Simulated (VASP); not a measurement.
Method: PBE GGA, VASP's PBE PAW potentials (set 64) (plane waves; VASP).

The input files of a VASP run:

**INCAR**
```
! general
SYSTEM   =  LaScO3
PREC     =  Accurate
ENCUT    =  240
LREAL    =  Auto
LASPH    =  .True.

! electronic loop
EDIFF    =  1E-6
NELM     =  100
ALGO     =  Normal
LMAXMIX  =  6

! smearing
ISMEAR   =  0
SIGMA    =  0.136

! functional
GGA      =  PE

! ions
ISIF     =  2

! output
LWAVE    =  .False.
LCHARG   =  .False.
```

File KPOINTS:
```
Automatic mesh
0
Gamma
3 3 3
0 0 0
```

**POSCAR**
```
LaScO3
16.4475880
  0.3581426651   0.0000000000   0.0000000000
  0.0000000000   0.5000000000   0.0000000000
  0.0000000000   0.0000000000   0.3508317451
La Sc O
4 4 12
Cart
  0.3421623393   0.1250000000   0.0040205318
  0.0159803257   0.3750000000   0.3468112133
  0.1950516582   0.3750000000   0.1794364043
  0.1630910068   0.1250000000   0.1713953407
  0.1790713325   0.0000000000   0.0000000000
  0.0000000000   0.0000000000   0.1754158725
  0.0000000000   0.2500000000   0.1754158725
  0.1790713325   0.2500000000   0.0000000000
  0.1911658103   0.1250000000   0.3155661380
  0.1669768547   0.3750000000   0.0352656070
  0.3460481873   0.3750000000   0.1401502655
  0.0120944778   0.1250000000   0.2106814795
  0.1061105088   0.4732400000   0.2468522325
  0.2520321563   0.0267600000   0.1039795126
  0.0729608237   0.0267600000   0.0714363599
  0.2851818413   0.4732400000   0.2793953851
  0.2851818413   0.2767600000   0.2793953851
  0.0729608237   0.2232400000   0.0714363599
  0.2520321563   0.2232400000   0.1039795126
  0.1061105088   0.2767600000   0.2468522325
```

POTCAR, in this order: La Sc_sv O (PBE.64 set). Program: vasp_std.

Output

OSZICAR:
```
       N       E                     dE             d eps       ncg     rms          rms(c)
DAV:   1     0.210690821797E+04    0.21069E+04   -0.41257E+04  1592   0.125E+03
DAV:   2     0.455239686198E+03   -0.16517E+04   -0.15578E+04  1912   0.517E+02
DAV:   3    -0.427364168681E+02   -0.49798E+03   -0.48041E+03  2448   0.251E+02
DAV:   4    -0.184422931115E+03   -0.14169E+03   -0.13616E+03  2464   0.110E+02
DAV:   5    -0.197982422222E+03   -0.13559E+02   -0.13528E+02  2840   0.397E+01    0.350E+01
DAV:   6    -0.179445835019E+03    0.18537E+02   -0.84008E+01  2424   0.434E+01    0.182E+01
DAV:   7    -0.179035040857E+03    0.41079E+00   -0.12916E+01  2832   0.193E+01    0.801E+00
DAV:   8    -0.178860298924E+03    0.17474E+00   -0.33341E+00  2784   0.712E+00    0.286E+00
DAV:   9    -0.178762704462E+03    0.97594E-01   -0.18430E+00  2608   0.566E+00    0.117E+00
DAV:  10    -0.178749698273E+03    0.13006E-01   -0.34926E-01  2600   0.318E+00    0.342E-01
DAV:  11    -0.178753879035E+03   -0.41808E-02   -0.43491E-02  2832   0.939E-01    0.275E-01
DAV:  12    -0.178753732033E+03    0.14700E-03   -0.63590E-03  2880   0.469E-01    0.188E-01
DAV:  13    -0.178753205563E+03    0.52647E-03   -0.45272E-03  2640   0.335E-01    0.334E-02
DAV:  14    -0.178753245711E+03   -0.40147E-04   -0.56645E-04  2840   0.124E-01    0.163E-02
DAV:  15    -0.178753249596E+03   -0.38852E-05   -0.76249E-05  2832   0.496E-02    0.160E-02
DAV:  16    -0.178753248531E+03    0.10650E-05   -0.62320E-05  2680   0.333E-02    0.795E-03
DAV:  17    -0.178753245892E+03    0.26385E-05   -0.88479E-06  2144   0.188E-02    0.476E-03
DAV:  18    -0.178753245652E+03    0.24006E-06   -0.66919E-06  1840   0.110E-02
   1 F= -.17875325E+03 E0= -.17875325E+03  d E =-.119175E-15
```

### OUTCAR
```
------------------------ aborting loop because EDIFF is reached ----------------------------------------
  FORCE on cell =-STRESS in cart. coord.  units (eV):
  Direction    XX          YY          ZZ          XY          YZ          ZX
  --------------------------------------------------------------------------------------
  Total     -148.6379286   -148.5858568   -150.6590385      0.0000000      0.0000000     -0.0000000
  in kB     -851.9392391   -851.6407822   -863.5235152      0.0000000      0.0000000     -0.0000000
  external PRESSURE =    -855.7011788 kB  Pullay stress =       0.0000000 kB
  volume of cell :      279.53
      direct lattice vectors                 reciprocal lattice vectors
     5.890583000  0.000000000  0.000000000     0.169762484  0.000000000  0.000000000
     0.000000000  8.223794000  0.000000000     0.000000000  0.121598377  0.000000000
     0.000000000  0.000000000  5.770336000     0.000000000  0.000000000  0.173300134
  FREE ENERGIE OF THE ION-ELECTRON SYSTEM (eV)
  ---------------------------------------------------
  free  energy   TOTEN  =      -178.7532456524 eV

  energy  without entropy=     -178.7532456524  energy(sigma->0) =     -178.75324565
```
(Selected blocks of OUTCAR.)

At this cut-off the stress carries a Pulay error, which pulls relaxed volumes low.

The structure comes from a computed database's LaScO3 entry; how it stands against other phases isn't given here. The cell was not relaxed at this level. The run is one of a series of settings (ENCUT = 240, SIGMA = 0.136, KPOINTS 3×3×3 Γ-centred mesh against the base run), some of them coarse on purpose.
